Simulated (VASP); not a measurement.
Output of a VASP run:

**OUTCAR**
```
 ion  position               nearest neighbor table
   1  0.004  0.992  0.002-   5 2.69   8 2.69   3 2.70   4 2.72   5 2.72   3 2.73   7 2.75   7 2.75
                             6 2.77   6 2.77   8 2.78   4 2.78
   2  0.503  0.500  0.506-   6 2.66   5 2.70   7 2.70   4 2.71   8 2.73   7 2.74   3 2.74   4 2.75
                             8 2.78   3 2.78   6 2.80   5 2.82
   3  0.243  0.996  0.506-   4 2.42   4 2.48   1 2.70   1 2.73   2 2.74   2 2.78   5 2.93   7 2.95
                             8 2.98   6 2.98   7 2.99   8 3.03   5 3.05   6 3.10
   4  0.749  0.004  0.509-   3 2.42   3 2.48   2 2.71   1 2.72   2 2.75   1 2.78   6 2.91   5 2.92
                             7 2.93   8 3.01   7 3.02   8 3.03   5 3.06   6 3.07
   5  0.500  0.759  0.991-   6 2.43   6 2.47   1 2.69   2 2.70   1 2.72   2 2.82   4 2.92   3 2.93
                             7 3.02   8 3.02   7 3.03   8 3.04   3 3.05   4 3.06
   6  0.505  0.255  0.990-   5 2.43   5 2.47   2 2.66   1 2.77   1 2.77   2 2.80   4 2.91   7 2.94
                             3 2.98   8 2.99   7 2.99   8 3.04   4 3.07   3 3.10
   7  0.999  0.492  0.746-   8 2.43   8 2.47   2 2.70   2 2.74   1 2.75   1 2.75   4 2.93   6 2.94
                             3 2.95   3 2.99   6 2.99   5 3.02   4 3.02   5 3.03
   8  0.998  0.502  0.250-   7 2.43   7 2.47   1 2.69   2 2.73   2 2.78   1 2.78   3 2.98   6 2.99
                             4 3.01   5 3.02   3 3.03   4 3.03   6 3.04   5 3.04
  LATTYP: Found a simple cubic cell.
 ALAT       =     4.8999460000
 Subroutine PRICEL returns:
 Original cell was already a primitive cell.
 Subroutine GETGRP returns: Found  1 space group operations
The static configuration has the point symmetry C_1 .
The dynamic configuration has the point symmetry C_1 .
 Subroutine INISYM returns: Found  1 space group operations
 Subroutine IBZKPT returns following result:
 Found     63 irreducible k-points:

 Following reciprocal coordinates:
            Coordinates               Weight
  0.000000  0.000000  0.000000      1.000000
  0.200000  0.000000  0.000000      2.000000
  0.000000  0.200000  0.000000      2.000000
  0.000000  0.000000  0.200000      2.000000
  0.400000  0.000000  0.000000      2.000000
  0.000000  0.400000  0.000000      2.000000
  0.000000  0.000000  0.400000      2.000000
  0.200000  0.200000  0.000000      2.000000
  0.000000  0.200000  0.200000      2.000000
  0.200000  0.000000  0.200000      2.000000
 -0.200000  0.200000  0.000000      2.000000
 -0.200000  0.000000  0.200000      2.000000
  0.000000 -0.200000  0.200000      2.000000
  0.400000  0.200000  0.000000      2.000000
  0.000000  0.400000  0.200000      2.000000
  0.200000  0.000000  0.400000      2.000000
 -0.200000  0.400000  0.000000      2.000000
 -0.400000  0.000000  0.200000      2.000000
  0.000000  0.200000  0.400000      2.000000
  0.000000 -0.400000  0.200000      2.000000
 -0.200000  0.000000  0.400000      2.000000
  0.400000  0.000000  0.200000      2.000000
  0.000000 -0.200000  0.400000      2.000000
  0.400000 -0.200000  0.000000      2.000000
  0.200000  0.400000  0.000000      2.000000
  0.400000  0.400000  0.000000      2.000000
  0.000000  0.400000  0.400000      2.000000
  0.400000  0.000000  0.400000      2.000000
 -0.400000  0.400000  0.000000      2.000000
 -0.400000  0.000000  0.400000      2.000000
  0.000000 -0.400000  0.400000      2.000000
  0.200000  0.200000  0.200000      2.000000
 -0.200000  0.200000  0.200000      2.000000
 -0.200000 -0.200000  0.200000      2.000000
  0.200000 -0.200000  0.200000      2.000000
  0.400000  0.200000  0.200000      2.000000
  0.200000  0.400000  0.200000      2.000000
  0.200000  0.200000  0.400000      2.000000
 -0.200000  0.400000  0.200000      2.000000
 -0.400000  0.200000  0.200000      2.000000
   k-points           NKPTS =     63   k-points in BZ     NKDIM =     63   number of bands    NBANDS=     67
   number of dos      NEDOS =    301   number of ions     NIONS =      8
   total plane-waves  NPLWV =  21952
   dimension x,y,z NGX =    28 NGY =   28 NGZ =   28
   dimension x,y,z NGXF=    56 NGYF=   56 NGZF=   56
   ions per type =               2   6
   PREC   = accura    normal or accurate (medium, high low for compatibility)
   ISTART =      0    job   : 0-new  1-cont  2-samecut
   ICHARG =      2    charge: 1-file 2-atom 10-const
   ISPIN  =      1    spin polarized calculation?
...
```

### OSZICAR
```
       N       E                     dE             d eps       ncg     rms          rms(c)
DAV:   1     0.121232142741E+04    0.12123E+04   -0.45885E+04 12677   0.244E+03
DAV:   2     0.619395995129E+02   -0.11504E+04   -0.11095E+04  8702   0.689E+02
DAV:   3    -0.765329321572E+02   -0.13847E+03   -0.13065E+03  9444   0.169E+02
DAV:   4    -0.860435376683E+02   -0.95106E+01   -0.91857E+01 10708   0.432E+01
DAV:   5    -0.863168662593E+02   -0.27333E+00   -0.27151E+00 10444   0.722E+00    0.435E+01
DAV:   6    -0.826113264401E+02    0.37055E+01   -0.10563E+01  9359   0.142E+01    0.127E+01
DAV:   7    -0.822350932959E+02    0.37623E+00   -0.15154E+00 10281   0.589E+00    0.300E+00
DAV:   8    -0.822021291593E+02    0.32964E-01   -0.34917E-01 10546   0.366E+00    0.210E+00
DAV:   9    -0.821582181706E+02    0.43911E-01   -0.15879E-01 10596   0.236E+00    0.340E-01
DAV:  10    -0.821570080364E+02    0.12101E-02   -0.12631E-02 10888   0.767E-01    0.224E-01
DAV:  11    -0.821566618260E+02    0.34621E-03   -0.23716E-03 11244   0.370E-01    0.158E-01
DAV:  12    -0.821565690852E+02    0.92741E-04   -0.61616E-04 11492   0.191E-01    0.612E-02
DAV:  13    -0.821565770586E+02   -0.79734E-05   -0.56600E-05 10561   0.571E-02    0.280E-02
DAV:  14    -0.821565763407E+02    0.71790E-06   -0.15579E-05  9749   0.287E-02    0.183E-02
DAV:  15    -0.821565751079E+02    0.12328E-05   -0.51346E-06  7774   0.150E-02    0.596E-03
DAV:  16    -0.821565752521E+02   -0.14422E-06   -0.73177E-07  5382   0.716E-03
   1 F= -.82156575E+02 E0= -.82102212E+02  d E =-.108727E+00
```

**OUTCAR**
```
------------------------ aborting loop because EDIFF is reached ----------------------------------------
  FORCE on cell =-STRESS in cart. coord.  units (eV):
  Direction    XX          YY          ZZ          XY          YZ          ZX
  --------------------------------------------------------------------------------------
  Total        0.8854043      0.7632658      1.0400790     -0.0382911     -0.1044274     -0.0418089
  in kB       12.0580843     10.3947134     14.1645583     -0.5214769     -1.4221683     -0.5693839
  external PRESSURE =      12.2057854 kB  Pullay stress =       0.0000000 kB
  volume of cell :      117.65
      direct lattice vectors                 reciprocal lattice vectors
     4.899946000  0.000000000  0.000000000     0.204083882  0.000000000  0.000000000
     0.000000000  4.899946000  0.000000000     0.000000000  0.204083882  0.000000000
     0.000000000  0.000000000  4.899946000     0.000000000  0.000000000  0.204083882
  FREE ENERGIE OF THE ION-ELECTRON SYSTEM (eV)
  ---------------------------------------------------
  free  energy   TOTEN  =       -82.1565752521 eV

  energy  without entropy=      -82.0478483539  energy(sigma->0) =      -82.10221180
```
(Selected blocks of OUTCAR.)

POSCAR:
```
GeMo3
1
    4.8999460000     0.0000000000     0.0000000000
    0.0000000000     4.8999460000     0.0000000000
    0.0000000000     0.0000000000     4.8999460000
Ge Mo
2 6
Direct
  0.0040020000  -0.0078940000   0.0020910000
  0.5031820000   0.5002920000   0.5059040000
  0.2430010000  -0.0040200000   0.5055780000
  0.7488100000   0.0039690000   0.5091120000
  0.5002340000   0.7588480000  -0.0086200000
  0.5045990000   0.2551070000  -0.0100850000
 -0.0013930000   0.4920410000   0.7457450000
 -0.0024350000   0.5016570000   0.2502740000
```

Task: Write an INCAR and KPOINTS that could have produced this output.

Result: One answer among several that fit: the input of the run itself, PBEsol GGA, plane waves, VASP's PBE PAW potentials (set 64).

KPOINTS:
```
K-points
0
gamma
5 5 5
0 0 0
```

**INCAR**
```
SYSTEM = GeMo3
PREC = Accurate
ENCUT = 300
EDIFF = 1E-6
NELM = 100
ALGO = Normal
LREAL = .FALSE.
LASPH = .TRUE.
ISMEAR = -1
SIGMA = 0.1
GGA = PS
LMAXMIX = 4
LWAVE = .FALSE.
LCHARG = .FALSE.
ISIF = 2
```

POTCAR, in this order: Ge_d Mo_sv (PBE.64 set). Program: vasp_std.

At this cut-off the stress carries a Pulay error, which pulls relaxed volumes low.

The structure comes from a computed database's GeMo3 entry (Pm-3n); how it stands against other phases isn't given here. The cell was not relaxed at this level, atoms are displaced from their ideal sites.
